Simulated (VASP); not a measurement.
Calculation: PBE GGA, VASP's PBE PAW potentials (set 64) (plane waves; VASP).

A VASP calculation is set up with these files.

**INCAR**
```
SYSTEM = Ga37N36
PREC = Normal; ENCUT = 400; LREAL = Auto
LASPH = .TRUE.; ISYM = 0; NELECT = 289.0
EDIFF = 1E-5; NELM = 100; NELMIN = 4
ALGO = Fast; LMAXMIX = 4
ISMEAR = 0; SIGMA = 0.05
GGA = PE
ISPIN = 2; MAGMOM = 73*0.0137; NUPDOWN = 1
IBRION = 2; NSW = 60; ISIF = 2
EDIFFG = -0.03
LWAVE = .FALSE.; LCHARG = .FALSE.; LORBIT = 10
```

File KPOINTS:
```
Automatic mesh
0
Gamma
1 1 1
0 0 0
```

### POSCAR
```
Ga37N36
1.0
  4.8683178924  -8.4321738171   0.0000000000
  4.8683178924   8.4321738171   0.0000000000
  0.0000000000   0.0000000000  10.5562839808
Ga N
37 36
Cartesian
  1.6227710080  -0.9369072650   2.6390709952
  1.6227710080   0.9369072650   0.0000000000
  1.6570293610  -0.9279101355   7.8964804439
  1.6004887170   0.9578274882   5.2702670026
  3.2455420161   1.8738145300   2.6390709952
  3.2455468844   3.7476374921   0.0000000000
  3.2602345995   1.8338797548   7.9022864001
  3.2455468844   3.7476374921   5.2781419904
  4.8683178924   4.6845447571   2.6390709952
  4.8683178924   6.5583592871   0.0000000000
  4.8683178924   4.6845447571   7.9172129856
  4.8683178924   6.5583592871   5.2781419904
  3.2455468844  -3.7476374921   2.6390709952
  3.2455420161  -1.8738145300   0.0000000000
  3.2455468844  -3.7476374921   7.9172129856
  3.2358443268  -1.9192808112   5.2536936367
  4.8683178924  -0.9369156972   2.6390709952
  4.8683178924   0.9369156972   0.0000000000
  4.8189190707  -0.9258105242   7.9540121916
  4.8438107801   0.9742364985   5.2706681413
  6.4910937687   1.8738145300   2.6390709952
  6.4910889004   3.7476374921   0.0000000000
  6.4910937687   1.8738145300   7.9172129856
  6.4910889004   3.7476374921   5.2781419904
  4.8683178924  -6.5583592871   2.6390709952
  4.8683178924  -4.6845447571   0.0000000000
  4.8683178924  -6.5583592871   7.9172129856
  4.8683178924  -4.6845447571   5.2781419904
  6.4910889004  -3.7476374921   2.6390709952
  6.4910937687  -1.8738145300   0.0000000000
  6.4910889004  -3.7476374921   7.9172129856
  6.4910937687  -1.8738145300   5.2781419904
  8.1138647768  -0.9369072650   2.6390709952
  8.1138647768   0.9369072650   0.0000000000
  8.1138647768  -0.9369072650   7.9172129856
  8.1138647768   0.9369072650   5.2781419904
  3.2673569485   0.0080864547   6.3277321940
  1.6050844091  -0.9327333390   4.6025081468
  1.6227710080   0.9369072650   1.9898595304
  1.6227710080  -0.9369072650   9.9070725160
  1.5897881543   0.8910615359   7.2468995091
  3.2502983626   1.8680384909   4.5817439362
  3.2455468844   3.7476374921   1.9898595304
  3.2455420161   1.8738145300   9.9070725160
  3.2455468844   3.7476374921   7.2680015208
  4.8683178924   4.6845447571   4.6289305256
  4.8683178924   6.5583592871   1.9898595304
  4.8683178924   4.6845447571   9.9070725160
  4.8683178924   6.5583592871   7.2680015208
  3.2455468844  -3.7476374921   4.6289305256
  3.2455420161  -1.8738145300   1.9898595304
  3.2455468844  -3.7476374921   9.9070725160
  3.2152513421  -1.9144744721   7.2754331447
  4.8492389546  -0.9093340566   4.5998057381
  4.8683178924   0.9369156972   1.9898595304
  4.8683178924  -0.9369156972   9.9070725160
  4.8923284362   0.9345715528   7.2884173740
  6.4910937687   1.8738145300   4.6289305256
  6.4910889004   3.7476374921   1.9898595304
  6.4910937687   1.8738145300   9.9070725160
  6.4910889004   3.7476374921   7.2680015208
  4.8683178924  -6.5583592871   4.6289305256
  4.8683178924  -4.6845447571   1.9898595304
  4.8683178924  -6.5583592871   9.9070725160
  4.8683178924  -4.6845447571   7.2680015208
  6.4910889004  -3.7476374921   4.6289305256
  6.4910937687  -1.8738145300   1.9898595304
  6.4910889004  -3.7476374921   9.9070725160
  6.4910937687  -1.8738145300   7.2680015208
  8.1138647768  -0.9369072650   4.6289305256
  8.1138647768   0.9369072650   1.9898595304
  8.1138647768  -0.9369072650   9.9070725160
  8.1138647768   0.9369072650   7.2680015208
```

POTCAR, in this order: Ga N (PBE.64 set). Program: vasp_gam.

The resulting files:

### OSZICAR
```
...
RMM:   2    -0.438796804547E+03   -0.74483E-02   -0.99175E-02   730   0.695E-01    0.215E-01
RMM:   3    -0.438797604203E+03   -0.79966E-03   -0.16675E-02   803   0.256E-01    0.155E-01
RMM:   4    -0.438797172027E+03    0.43218E-03   -0.28646E-03   729   0.117E-01    0.526E-02
RMM:   5    -0.438797186525E+03   -0.14498E-04   -0.66575E-04   798   0.543E-02    0.362E-02
RMM:   6    -0.438797165781E+03    0.20744E-04   -0.34050E-04   752   0.323E-02    0.200E-02
RMM:   7    -0.438797167057E+03   -0.12760E-05   -0.51464E-05   575   0.146E-02
   8 F= -.43879717E+03 E0= -.43879717E+03  d E =-.511717E-01  mag=     1.0000
       N       E                     dE             d eps       ncg     rms          rms(c)
DAV:   1    -0.438803036474E+03   -0.58707E-02   -0.19502E+00   816   0.355E+00    0.308E-01
RMM:   2    -0.438806174418E+03   -0.31379E-02   -0.41889E-02   730   0.451E-01    0.138E-01
RMM:   3    -0.438806547550E+03   -0.37313E-03   -0.72604E-03   808   0.167E-01    0.101E-01
RMM:   4    -0.438806369997E+03    0.17755E-03   -0.11861E-03   729   0.753E-02    0.349E-02
RMM:   5    -0.438806375759E+03   -0.57619E-05   -0.28117E-04   788   0.357E-02    0.237E-02
RMM:   6    -0.438806366273E+03    0.94858E-05   -0.14587E-04   745   0.212E-02    0.126E-02
RMM:   7    -0.438806366829E+03   -0.55538E-06   -0.20559E-05   473   0.955E-03
   9 F= -.43880637E+03 E0= -.43880637E+03  d E =-.603714E-01  mag=     1.0000
       N       E                     dE             d eps       ncg     rms          rms(c)
DAV:   1    -0.438820307044E+03   -0.13941E-01   -0.49502E+00   728   0.566E+00    0.435E-01
RMM:   2    -0.438827419219E+03   -0.71122E-02   -0.89097E-02   729   0.661E-01    0.205E-01
RMM:   3    -0.438828085562E+03   -0.66634E-03   -0.14068E-02   785   0.245E-01    0.136E-01
RMM:   4    -0.438827706129E+03    0.37943E-03   -0.23984E-03   731   0.108E-01    0.457E-02
RMM:   5    -0.438827736713E+03   -0.30584E-04   -0.62239E-04   818   0.494E-02    0.259E-02
RMM:   6    -0.438827735489E+03    0.12238E-05   -0.13415E-04   746   0.229E-02    0.154E-02
RMM:   7    -0.438827737864E+03   -0.23744E-05   -0.27516E-05   489   0.108E-02
  10 F= -.43882774E+03 E0= -.43882774E+03  d E =-.213710E-01  mag=     1.0000
       N       E                     dE             d eps       ncg     rms          rms(c)
DAV:   1    -0.438827749173E+03   -0.13683E-04   -0.32645E-03   824   0.145E-01    0.118E-02
RMM:   2    -0.438827754473E+03   -0.53000E-05   -0.59958E-05   586   0.171E-02    0.566E-03
RMM:   3    -0.438827755251E+03   -0.77811E-06   -0.95798E-06   437   0.676E-03    0.382E-03
RMM:   4    -0.438827755266E+03   -0.15447E-07   -0.20102E-06   369   0.302E-03
  11 F= -.43882776E+03 E0= -.43882776E+03  d E =-.213884E-01  mag=     1.0000
       N       E                     dE             d eps       ncg     rms          rms(c)
DAV:   1    -0.438836398839E+03   -0.86436E-02   -0.34856E+00   728   0.478E+00    0.334E-01
RMM:   2    -0.438840824470E+03   -0.44256E-02   -0.58796E-02   728   0.533E-01    0.147E-01
RMM:   3    -0.438841361863E+03   -0.53739E-03   -0.10203E-02   801   0.204E-01    0.108E-01
RMM:   4    -0.438841123369E+03    0.23849E-03   -0.15073E-03   733   0.866E-02    0.364E-02
RMM:   5    -0.438841139507E+03   -0.16138E-04   -0.40903E-04   795   0.417E-02    0.196E-02
RMM:   6    -0.438841139282E+03    0.22489E-06   -0.80337E-05   669   0.184E-02
  12 F= -.43884114E+03 E0= -.43884114E+03  d E =-.133840E-01  mag=     1.0000
       N       E                     dE             d eps       ncg     rms          rms(c)
DAV:   1    -0.438841264557E+03   -0.12505E-03   -0.12550E-01   864   0.908E-01    0.643E-02
RMM:   2    -0.438841432581E+03   -0.16802E-03   -0.21654E-03   729   0.102E-01    0.293E-02
RMM:   3    -0.438841453199E+03   -0.20618E-04   -0.37978E-04   809   0.395E-02    0.214E-02
RMM:   4    -0.438841445311E+03    0.78883E-05   -0.56379E-05   680   0.169E-02
  13 F= -.43884145E+03 E0= -.43884145E+03  d E =-.136900E-01  mag=     1.0000
       N       E                     dE             d eps       ncg     rms          rms(c)
DAV:   1    -0.438844196649E+03   -0.27434E-02   -0.29688E+00   728   0.440E+00    0.303E-01
RMM:   2    -0.438848238399E+03   -0.40418E-02   -0.51230E-02   728   0.489E-01    0.134E-01
RMM:   3    -0.438848596542E+03   -0.35814E-03   -0.80650E-03   780   0.184E-01    0.977E-02
RMM:   4    -0.438848371047E+03    0.22549E-03   -0.13752E-03   732   0.812E-02    0.336E-02
RMM:   5    -0.438848392259E+03   -0.21211E-04   -0.41812E-04   807   0.393E-02    0.179E-02
RMM:   6    -0.438848393205E+03   -0.94658E-06   -0.59083E-05   611   0.162E-02
  14 F= -.43884839E+03 E0= -.43884839E+03  d E =-.694789E-02  mag=     1.0000
       N       E                     dE             d eps       ncg     rms          rms(c)
DAV:   1    -0.438848405922E+03   -0.13663E-04   -0.57861E-03   872   0.194E-01    0.134E-02
RMM:   2    -0.438848411950E+03   -0.60280E-05   -0.90434E-05   688   0.206E-02    0.536E-03
RMM:   3    -0.438848412170E+03   -0.22037E-06   -0.11909E-05   436   0.743E-03    0.369E-03
RMM:   4    -0.438848411822E+03    0.34806E-06   -0.21713E-06   430   0.311E-03
  15 F= -.43884841E+03 E0= -.43884841E+03  d E =-.696651E-02  mag=     1.0000
       N       E                     dE             d eps       ncg     rms          rms(c)
DAV:   1    -0.438849052322E+03   -0.64015E-03   -0.53001E-01   740   0.187E+00    0.139E-01
RMM:   2    -0.438849788393E+03   -0.73607E-03   -0.98565E-03   728   0.216E-01    0.620E-02
RMM:   3    -0.438849844580E+03   -0.56188E-04   -0.15570E-03   791   0.801E-02    0.439E-02
RMM:   4    -0.438849801367E+03    0.43214E-04   -0.27249E-04   731   0.358E-02    0.145E-02
RMM:   5    -0.438849804212E+03   -0.28449E-05   -0.66888E-05   646   0.166E-02
  16 F= -.43884980E+03 E0= -.43884980E+03  d E =-.139239E-02  mag=     1.0000
       N       E                     dE             d eps       ncg     rms          rms(c)
DAV:   1    -0.438849847697E+03   -0.46330E-04   -0.15026E-02   816   0.314E-01    0.228E-02
RMM:   2    -0.438849865423E+03   -0.17726E-04   -0.25040E-04   728   0.342E-02    0.964E-03
RMM:   3    -0.438849866061E+03   -0.63732E-06   -0.34559E-05   525   0.124E-02    0.625E-03
RMM:   4    -0.438849865264E+03    0.79626E-06   -0.59841E-06   436   0.530E-03
  17 F= -.43884987E+03 E0= -.43884987E+03  d E =-.145344E-02  mag=     1.0000
       N       E                     dE             d eps       ncg     rms          rms(c)
DAV:   1    -0.438850215947E+03   -0.34989E-03   -0.11889E-01   740   0.884E-01    0.644E-02
RMM:   2    -0.438850375174E+03   -0.15923E-03   -0.20797E-03   729   0.989E-02    0.280E-02
RMM:   3    -0.438850386935E+03   -0.11761E-04   -0.30205E-04   767   0.368E-02    0.194E-02
RMM:   4    -0.438850379655E+03    0.72801E-05   -0.55083E-05   641   0.161E-02
  18 F= -.43885038E+03 E0= -.43885038E+03  d E =-.514391E-03  mag=     1.0000
       N       E                     dE             d eps       ncg     rms          rms(c)
DAV:   1    -0.438850381666E+03    0.52693E-05   -0.93676E-04   832   0.780E-02    0.755E-03
RMM:   2    -0.438850383294E+03   -0.16283E-05   -0.20306E-05   467   0.101E-02    0.399E-03
RMM:   3    -0.438850383539E+03   -0.24449E-06   -0.33481E-06   422   0.406E-03    0.271E-03
RMM:   4    -0.438850383528E+03    0.10485E-07   -0.71572E-07   253   0.194E-03
  19 F= -.43885038E+03 E0= -.43885038E+03  d E =-.518264E-03  mag=     1.0000
       N       E                     dE             d eps       ncg     rms          rms(c)
DAV:   1    -0.438850585691E+03   -0.20215E-03   -0.84924E-02   740   0.743E-01    0.522E-02
RMM:   2    -0.438850696830E+03   -0.11114E-03   -0.14409E-03   728   0.833E-02    0.242E-02
RMM:   3    -0.438850711893E+03   -0.15063E-04   -0.25239E-04   787   0.318E-02    0.174E-02
RMM:   4    -0.438850706274E+03    0.56190E-05   -0.35415E-05   521   0.133E-02
  20 F= -.43885071E+03 E0= -.43885071E+03  d E =-.322745E-03  mag=     1.0000
```

OUTCAR:
```
------------------------ aborting loop because EDIFF is reached ----------------------------------------
  FORCE on cell =-STRESS in cart. coord.  units (eV):
  Direction    XX          YY          ZZ          XY          YZ          ZX
  --------------------------------------------------------------------------------------
  Total       -5.7919847     -5.3419752    -13.7503303      0.0653327     -0.0464089      0.0411404
  in kB      -10.7072625     -9.8753594    -25.4193343      0.1207762     -0.0857931      0.0760535
  external PRESSURE =     -15.3339854 kB  Pullay stress =       0.0000000 kB
  volume of cell :      866.68
      direct lattice vectors                 reciprocal lattice vectors
     4.868317892 -8.432173817  0.000000000     0.102704879 -0.059296690  0.000000000
     4.868317892  8.432173817  0.000000000     0.102704879  0.059296690  0.000000000
     0.000000000  0.000000000 10.556283981     0.000000000  0.000000000  0.094730305
  FREE ENERGIE OF THE ION-ELECTRON SYSTEM (eV)
  ---------------------------------------------------
  free  energy   TOTEN  =      -438.8507062735 eV

  energy  without entropy=     -438.8507062735  energy(sigma->0) =     -438.85070627

 total charge

# of ion       s       p       d       tot
------------------------------------------
    1        0.988   1.339   0.359   2.687
    2        0.986   1.342   0.361   2.689
    3        1.010   1.326   0.350   2.686
    4        1.001   1.352   0.359   2.712
    5        0.988   1.340   0.359   2.687
    6        0.990   1.350   0.362   2.702
    7        1.009   1.327   0.351   2.688
    8        0.986   1.327   0.354   2.667
    9        0.986   1.345   0.361   2.691
   10        0.990   1.350   0.362   2.703
   11        0.988   1.352   0.364   2.704
   12        0.986   1.327   0.353   2.666
   13        0.989   1.362   0.370   2.721
   14        0.986   1.342   0.361   2.688
   15        0.987   1.282   0.344   2.613
   16        1.002   1.352   0.359   2.714
   17        0.988   1.338   0.359   2.686
   18        0.986   1.342   0.361   2.688
   19        1.010   1.326   0.350   2.686
   20        1.002   1.352   0.359   2.713
   21        0.989   1.361   0.369   2.719
   22        0.987   1.337   0.357   2.681
   23        0.987   1.280   0.343   2.610
   24        0.988   1.362   0.369   2.719
   25        0.989   1.361   0.369   2.719
   26        0.987   1.337   0.357   2.681
   27        0.987   1.280   0.342   2.609
   28        0.988   1.361   0.369   2.718
   29        0.986   1.345   0.361   2.691
   30        0.990   1.350   0.362   2.702
   31        0.988   1.352   0.364   2.704
   32        0.986   1.326   0.353   2.665
   33        0.986   1.345   0.361   2.692
   34        0.987   1.337   0.357   2.680
   35        0.988   1.352   0.363   2.704
   36        0.988   1.361   0.369   2.718
   37        1.060   1.346   0.426   2.832
   38        1.248   2.415   0.000   3.664
   39        1.233   2.450   0.000   3.683
   40        1.235   2.453   0.000   3.688
   41        1.257   2.392   0.000   3.650
   42        1.248   2.416   0.000   3.664
   43        1.233   2.454   0.000   3.687
   44        1.235   2.453   0.000   3.688
   45        1.234   2.458   0.000   3.692
   46        1.234   2.448   0.000   3.682
   47        1.233   2.454   0.000   3.688
   48        1.233   2.449   0.000   3.682
   49        1.234   2.457   0.000   3.692
   50        1.235   2.468   0.000   3.703
   51        1.233   2.450   0.000   3.683
   52        1.235   2.441   0.000   3.676
   53        1.257   2.393   0.000   3.650
   54        1.249   2.414   0.000   3.663
   55        1.233   2.450   0.000   3.683
   56        1.235   2.453   0.000   3.688
   57        1.257   2.393   0.000   3.650
   58        1.235   2.468   0.000   3.702
   59        1.232   2.454   0.000   3.686
   60        1.235   2.441   0.000   3.676
   61        1.236   2.441   0.000   3.677
   62        1.235   2.468   0.000   3.702
   63        1.232   2.454   0.000   3.686
   64        1.235   2.441   0.000   3.676
   65        1.236   2.441   0.000   3.677
   66        1.234   2.448   0.000   3.682
   67        1.234   2.454   0.000   3.688
   68        1.233   2.449   0.000   3.681
   69        1.234   2.457   0.000   3.692
   70        1.234   2.448   0.000   3.682
   71        1.232   2.454   0.000   3.686
   72        1.233   2.449   0.000   3.682
   73        1.236   2.441   0.000   3.677
--------------------------------------------------
tot         81.261 137.534  13.349 232.144

 magnetization (x)

# of ion       s       p       d       tot
------------------------------------------
    1        0.007   0.002   0.001   0.009
    2        0.005   0.000  -0.000   0.005
    3        0.004  -0.001   0.000   0.003
    4        0.001  -0.002   0.001   0.000
    5        0.007   0.002   0.001   0.009
    6        0.005   0.000  -0.000   0.005
    7        0.004  -0.001   0.000   0.003
    8        0.009   0.001   0.000   0.011
...
```
(Selected blocks of OUTCAR.)

CONTCAR:
```
Ga37N36
   1.00000000000000
     4.8683178924000003   -8.4321738171000007    0.0000000000000000
     4.8683178924000003    8.4321738171000007    0.0000000000000000
     0.0000000000000000    0.0000000000000000   10.5562839808000000
  Ga              N
    37    36
Direct
     0.2211371944965264    0.1091734478702506    0.2463441496332121
     0.1092293406766999    0.2211499026145934    0.0029436655228954
     0.2132474063179089    0.0927441076038489    0.7642558641807545
     0.0947674852215251    0.2141364089274534    0.4811151270901487
     0.2210366749200410    0.4451814152294082    0.2463058373245803
     0.1091110096336596    0.5573642244828566    0.0038942659569321
     0.2131496747248074    0.4532166097871232    0.7639587119175293
     0.1098684771528366    0.5563540346862018    0.4999199776053048
     0.2226558253185316    0.7779547672950228    0.2507422645510256
     0.1090892558438645    0.8847559135929443    0.0040126680472821
     0.2219600192177608    0.7773868650769753    0.7512622914197639
     0.1099510916820547    0.8868113066758736    0.4999476890638928
     0.5574996451688558    0.1089746051661260    0.2438704833543557
     0.4453872503621766    0.2208997211503307    0.0032033879364354
     0.5573427131329185    0.1091618182625387    0.7502351390834513
     0.4523318001539852    0.2131703523558569    0.4805411208888664
     0.5568136939596160    0.4450510860031737    0.2465136312502171
     0.4452605091931349    0.5573373863081624    0.0031007833044655
     0.5737720538025719    0.4532998411608866    0.7644986785160064
     0.4520568784619116    0.5720178437640876    0.4809362430532765
     0.5573683991078839    0.7815096949394300    0.2440867634776458
     0.4433521661669118    0.8881986854338584    0.9979841075993721
     0.5573081364981205    0.7809265787428080    0.7501981265153130
     0.4427862983879720    0.8879279753266467    0.4997845478941489
     0.8850413037144669    0.1091274244058155    0.2441139348426065
     0.7784392824673771    0.2232407195527271    0.9979994223028243
     0.8856935876941253    0.1092414469279553    0.7501370480013828
     0.7784089059846442    0.2234854872024992    0.4996587875796918
     0.8883696993881832    0.4437839902047314    0.2508162874853968
     0.7814919864956090    0.5573044916010588    0.0042364461695388
     0.8889018175420231    0.4444355466179020    0.7512629677092442
     0.7787943249153935    0.5559943892326781    0.4998401252694442
     0.8883908965710752    0.7778876364333824    0.2508338431266231
     0.7783346358660321    0.8882390315726930    0.9980469576116789
     0.8889771436656027    0.7773422473881316    0.7513544736214800
     0.7784812680886608    0.8880555413665513    0.4997632421638830
     0.3341884115570957    0.3330426877933044    0.6117654478673359
     0.2222749318184328    0.1114361184684326    0.4378901423709310
     0.1100253533599378    0.2215862676033363    0.1906016445543052
     0.2214873394893681    0.1093872058192730    0.9462055971864922
     0.1186190466045241    0.2257739049428783    0.6873593584696061
     0.2221613513214432    0.4441484617226910    0.4377311566350997
     0.1101179239883423    0.5562513280326719    0.1906630578511137
     0.2214116211639940    0.4450415461091154    0.9459522086417868
     0.1093322703797203    0.5569709860033122    0.6880207082006623
     0.2224532073857754    0.7778664844948918    0.4390978537459401
     0.1101426084621940    0.8871617734700435    0.1907560646182627
     0.2214777704741852    0.7772668429138748    0.9383051142676974
     0.1093711095954956    0.8853154383717464    0.6880743313448008
     0.5601911557884145    0.1061222758313658    0.4329051142452748
     0.4448187597003265    0.2214857734983700    0.1908756748707975
     0.5550747050865562    0.1115081728963365    0.9365737606068537
     0.4410955875716567    0.2252544603579798    0.6876951344956412
     0.5540043826592568    0.4435334615643526    0.4381418019909444
     0.4446945601323726    0.5564392764418534    0.1907562879866457
     0.5568854568434380    0.4449091868093759    0.9463089072075993
     0.4407741290266052    0.5481636724206788    0.6874861214028197
     0.5601376558040311    0.7869623218667047    0.4330883990018896
     0.4431671467329392    0.8881524366572703    0.1853607776250445
     0.5550002684979812    0.7764754673033174    0.9365688941259489
     0.4440182420708627    0.8884084910841665    0.6875044597587440
     0.8796854068320588    0.1063869592736592    0.4331143426593082
     0.7783767648892006    0.2232809008323446    0.1853654554856269
     0.8901088240647596    0.1115885639972448    0.9364885786948055
     0.7781037485014406    0.2224397988475371    0.6874839025246845
     0.8882524469482264    0.4438741770783201    0.4391219720905348
     0.7789205150026232    0.5561187270934843    0.1909409556686181
     0.8891369173536103    0.4450920685854561    0.9383242848948773
     0.7809394321510509    0.5569516357910714    0.6879794376851223
     0.8883795461854328    0.7775912117426930    0.4391044316344461
     0.7782504829087480    0.8882589554414790    0.1854165340966881
     0.8891362363875674    0.7771679750067771    0.9384167909613285
     0.7780498312648515    0.8884814388699990    0.6875092334609879
```

At this cut-off the stress carries a Pulay error, which pulls relaxed volumes low. The cell is charged, with a uniform compensating background. The supercell is sampled at Γ alone, which is coarse: total energies, pressure and levels can be off, energies of defects by several tenths of an eV.

The cell is a supercell with a defect, built from GaN (wurtzite): Ga_i, charge +2.
